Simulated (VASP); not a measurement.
# SrCaTe2 (R-3m) in VASP: single point with PBE

Aim: the single point of SrCaTe2 with PBE.

All numbers are computed with VASP 6.6.1; they aren't measurements. Logs are shortened: lines on timing, memory, paths and dates and some standing lists are left out, and cuts for length are marked.

**1. The cell of the first run**

It takes space group R-3m (No. 166, trigonal). Conventional cell: a = 4.626 Å, b = 4.626 Å, c = 22.677 Å, α = 90.00°, β = 90.00°, γ = 120.00°. Within 4.4 Å of Sr (site symmetry -3m) lie 6 Te at 3.33 Å. Within 4.2 Å of Ca (site symmetry -3m) lie 6 Te at 3.22 Å. Te (site symmetry 3m) has 3 Ca at 3.22 Å and 3 Sr at 3.33 Å within 4.2 Å.

**2. Single point, PBE**

INCAR

```
PREC = Accurate ; ENCUT = 500
EDIFF = 1E-6 ; ISMEAR = 0
SIGMA = 0.01 ; LREAL = F
LASPH = T ; NELM = 120
ALGO = Normal ; ISIF = 2
LWAVE = F ; LCHARG = F
GGA = PE ; NBANDS = 24
GGA_COMPAT = F
```

KPOINTS

```
regular mesh
0
Gamma
  4 4 4
```

POSCAR

```
SrCaTe2
1.0
    2.3129611552      1.3353887456      7.5589774763
   -2.3129611552      1.3353887456      7.5589774763
    0.0000000000     -2.6707774911      7.5589774763
Sr Ca Te
1 1 2
Direct
    1.0000000000      0.0000000000      0.0000000000
    0.5000000000      0.5000000000      0.5000000000
    0.2457458690      0.2457458690      0.2457458690
    0.7542541310      0.7542541310      0.7542541310
```

Potentials or basis: VASP PAW PBE potentials, release 64 (Sr_sv, Ca_sv, Te).

Command:

```console
cat potpaw_PBE.64/Sr_sv/POTCAR potpaw_PBE.64/Ca_sv/POTCAR potpaw_PBE.64/Te/POTCAR > POTCAR
mpirun -np 1 vasp_std > vasp.out
```

OUTCAR:

```text
PREC = Accurate
   ENCUT = 500
   EDIFF = 1E-6
   ISMEAR = 0
   LREAL = F
   LASPH = T
   NELM = 120
   ISIF = 2
   GGA = PE

 ion  position               nearest neighbor table
   1  0.000  0.000  0.000-   4 3.33   3 3.33   4 3.33   4 3.33   3 3.33   3 3.33
   2  0.500  0.500  0.500-   3 3.22   4 3.22   3 3.22   3 3.22   4 3.22   4 3.22
   3  0.246  0.246  0.246-   2 3.22   2 3.22   2 3.22   1 3.33   1 3.33   1 3.33
   4  0.754  0.754  0.754-   2 3.22   2 3.22   2 3.22   1 3.33   1 3.33   1 3.33

  LATTYP: Found a trigonal (rhomboedric) cell.
 ALAT       =     8.0169316384
 COS(alpha) =     0.8335245056

  Lattice vectors:

 A1 = (   2.3129611552,   1.3353887456,   7.5589774763)
 A2 = (  -2.3129611552,   1.3353887456,   7.5589774763)
 A3 = (   0.0000000000,  -2.6707774911,   7.5589774763)

Analysis of symmetry for initial positions (statically):
=====================================================================
 Subroutine PRICEL returns:
 Original cell was already a primitive cell.

 Routine SETGRP: Setting up the symmetry group for a
 trigonal (rhombohedral) supercell.

 Subroutine GETGRP returns: Found 12 space group operations
 (whereof 12 operations were pure point group operations)
 out of a pool of 12 trial point group operations.

The static configuration has the point symmetry D_3d.

Analysis of symmetry for dynamics (positions and initial velocities):
=====================================================================
 Subroutine PRICEL returns:
 Original cell was already a primitive cell.

 Routine SETGRP: Setting up the symmetry group for a
 trigonal (rhombohedral) supercell.

 Subroutine GETGRP returns: Found 12 space group operations
 (whereof 12 operations were pure point group operations)
 out of a pool of 12 trial point group operations.

The dynamic configuration has the point symmetry D_3d.

 Subroutine INISYM returns: Found 12 space group operations
 (whereof 12 operations are pure point group operations),
 and found     1 'primitive' translations

----------------------------------------------------------------------------------------

                                     Primitive cell

  volume of cell :     140.0846

  direct lattice vectors                    reciprocal lattice vectors
[... 76 lines left out ...]
   LASPH  =      T    aspherical Exc in radial PAW
   ENCUT  =  500.0 eV  36.75 Ry    6.06 a.u.  14.62 14.62 14.62*2*pi/ulx,y,z
   NELM   =    120;   NELMIN=  2; NELMDL= -5     # of ELM steps
   EDIFF  = 0.1E-05   stopping-criterion for ELM
   LREAL  =      F    real-space projection
   EDIFFG = 0.1E-04   stopping-criterion for IOM
   NSW    =      0    number of steps for IOM
   IBRION =     -1    ionic relax: 0-MD 1-quasi-New 2-CG
   NFREE  =      0    steps in history (QN), initial steepest desc. (CG)
   ISIF   =      2    stress and relaxation
   ISYM   =      2    0-nonsym 1-usesym 2-fastsym
   POTIM  = 0.5000    time-step for ionic-motion
   TEBEG  =    0.0;   TEEND  =   0.0 temperature during run
   PSTRESS=    0.0 pullay stress
   NELECT =      32.0000    total number of electrons
   NUPDOWN=      -1.0000    fix difference up-down
   EMIN   =  10.00;   EMAX   =-10.00  energy-range for DOS
   EFERMI =   0.00;   METHOD = LEGACY
   ISMEAR =     0;   SIGMA  =   0.01  broadening in eV -4-tet -1-fermi 0-gaus
   EFERMI_NEDOS =   21; number of points for ismear=-14 and -15
   IALGO  =     38    algorithm
   IMIX   =      4    mixing-type and parameters
     AMIX     =   0.40;   BMIX     =  1.00
     AMIX_MAG =   1.60;   BMIX_MAG =  1.00
  volume/ion in A,a.u.               =      35.02       236.33
  Fermi-wavevector in a.u.,A,eV,Ry     =   1.000756  1.891154 13.626396  1.001512
  Thomas-Fermi vector in A             =   2.133133
   LORBIT       =      0    0 simple, 1 ext, 2 COOP (PROOUT), +10 PAW based schemes
   GGA     = PE    functional components
   LHFCALC =     F    Hartree Fock is set to
   AEXX    =    0.0000 exact exchange contribution
   IVDW    =     0    specifies the selected vdW correction
   LEPSILON=     F    determine dielectric tensor
   LRPA    =     F    only Hartree local field effects (RPA)
 non-spin polarized calculation
 Gauss-broadening in eV      SIGMA  =   0.01
  energy-cutoff  :      500.00
  volume of cell :      140.08
 maximum number of plane-waves:      3598
 NGX is ok and might be reduce to    60
   NGX = 29   NGY = 29   NGZ = 29

 number of electron      31.9999998 magnetization

 Free energy of the ion-electron system (eV)
  ---------------------------------------------------
  ext. energy  EPLUGINS =         0.00000000
  ---------------------------------------------------
  free energy    TOTEN  =       -16.60079941 eV

  energy without entropy =      -16.60079941  energy(sigma->0) =      -16.60079941

 E-fermi :   3.2580     XC(G=0):  -8.6037

 val. band max:        3.1770759914   @ k =   0.0000   0.0000   0.0000
 cond. band min:       4.7966891250   @ k =   0.5000   0.5000   0.0000
 fundamental gap:      1.6196131336
 Fermi energy:         3.2579893828

 k-point     1 :       0.0000    0.0000    0.0000
  band No.  band energies     occupation
      1     -37.3911      2.00000
      2     -31.6246      2.00000
      3     -18.4088      2.00000
      4     -18.3850      2.00000
      5     -18.3850      2.00000
      6     -13.6831      2.00000
[... 340 lines left out ...]
     23       7.9906      0.00000
     24       7.9922      0.00000

------------------------ aborting loop because EDIFF is reached ----------------------------------------

  FORCE on cell =-STRESS in cart. coord.  units (eV):
  Direction    XX          YY          ZZ          XY          YZ          ZX
  --------------------------------------------------------------------------------------
  -------------------------------------------------------------------------------------
  Total        0.3425698      0.3425698      0.2247048     -0.0000000      0.0000000      0.0000000
  in kB        3.9180438      3.9180438      2.5699964     -0.0000000      0.0000000      0.0000000
  external PRESSURE =       3.4686947 kB  Pullay stress =       0.0000000 kB

 VOLUME and BASIS-vectors are now :
 -----------------------------------------------------------------------------
  energy-cutoff  :      500.00
  volume of cell :      140.08
      direct lattice vectors                 reciprocal lattice vectors
     2.312961155  1.335388746  7.558977476     0.216173107  0.124807602  0.044097675
    -2.312961155  1.335388746  7.558977476    -0.216173107  0.124807602  0.044097675
     0.000000000 -2.670777491  7.558977476     0.000000000 -0.249615203  0.044097675

 POSITION                                       TOTAL-FORCE (eV/Angst)
 -----------------------------------------------------------------------------------
      0.00000      0.00000      0.00000        -0.000000      0.000000      0.000000
      0.00000      0.00000     11.33847         0.000000      0.000000     -0.000000
      0.00000      0.00000      5.57276         0.000000     -0.000000     -0.009879
      0.00000      0.00000     17.10417         0.000000      0.000000      0.009879
 -----------------------------------------------------------------------------------
    total drift:                               -0.000000     -0.000000     -0.000000

  FREE ENERGIE OF THE ION-ELECTRON SYSTEM (eV)
  ---------------------------------------------------
  free  energy   TOTEN  =       -16.6007994108 eV

  energy  without entropy=      -16.6007994108  energy(sigma->0) =      -16.60079941
```

OSZICAR:

```text
N       E                     dE             d eps       ncg     rms          rms(c)
DAV:   1     0.203223136226E+03    0.20322E+03   -0.13629E+04   624   0.114E+03
DAV:   2    -0.268727122529E+01   -0.20591E+03   -0.19628E+03   728   0.268E+02
DAV:   3    -0.159303898875E+02   -0.13243E+02   -0.13149E+02  1008   0.568E+01
DAV:   4    -0.167277658837E+02   -0.79738E+00   -0.79547E+00  1024   0.113E+01
DAV:   5    -0.167414634760E+02   -0.13698E-01   -0.13697E-01   888   0.118E+00    0.156E+01
DAV:   6    -0.165928699996E+02    0.14859E+00   -0.29916E-01   824   0.235E+00    0.946E+00
DAV:   7    -0.166011423455E+02   -0.82723E-02   -0.35864E-01   880   0.303E+00    0.933E-01
DAV:   8    -0.165999798893E+02    0.11625E-02   -0.42678E-02   872   0.730E-01    0.311E-01
DAV:   9    -0.166004838670E+02   -0.50398E-03   -0.20698E-03   992   0.218E-01    0.104E-01
DAV:  10    -0.166007245155E+02   -0.24065E-03   -0.17995E-04   856   0.674E-02    0.376E-02
DAV:  11    -0.166007903067E+02   -0.65791E-04   -0.48357E-05   800   0.356E-02    0.153E-02
DAV:  12    -0.166007991778E+02   -0.88710E-05   -0.11829E-05   704   0.163E-02    0.325E-03
DAV:  13    -0.166007994108E+02   -0.23301E-06   -0.73709E-07   600   0.548E-03
   1 F= -.16600799E+02 E0= -.16600799E+02  d E =-.325151E-32
```

stdout:

```text
POSCAR found type information on POSCAR SrCaTe
 POSCAR found :  3 types and       4 ions
 scaLAPACK will be used
 LDA part: xc-table for (Slater+PW92), standard interpolation
 POSCAR, INCAR and KPOINTS ok, starting setup
 FFT: planning ... GRIDC
 FFT: planning ... GRID_SOFT
 FFT: planning ... GRID
 WAVECAR not read
 entering main loop
```

It took 98 s on 1 thread of Intel Xeon (Emerald Rapids), shared host; peak memory 0.49 GiB.

What came out:

| Item | Value |
| --- | --- |
| Free energy | -16.6008 eV |
| Pressure | 0.3 GPa |
| Largest force | 0.010 eV/Å |
| Band gap on the k mesh | 1.62 eV (least direct gap 2.52 eV) |

Forces in eV/Å, atoms in the order of the input:
```
Sr   0.000  0.000  0.000
Ca   0.000  0.000  0.000
Te   0.000  0.000 -0.010
Te   0.000  0.000  0.010
```

Caveat: spin-orbit coupling is left out, which moves the levels of the heavy elements.
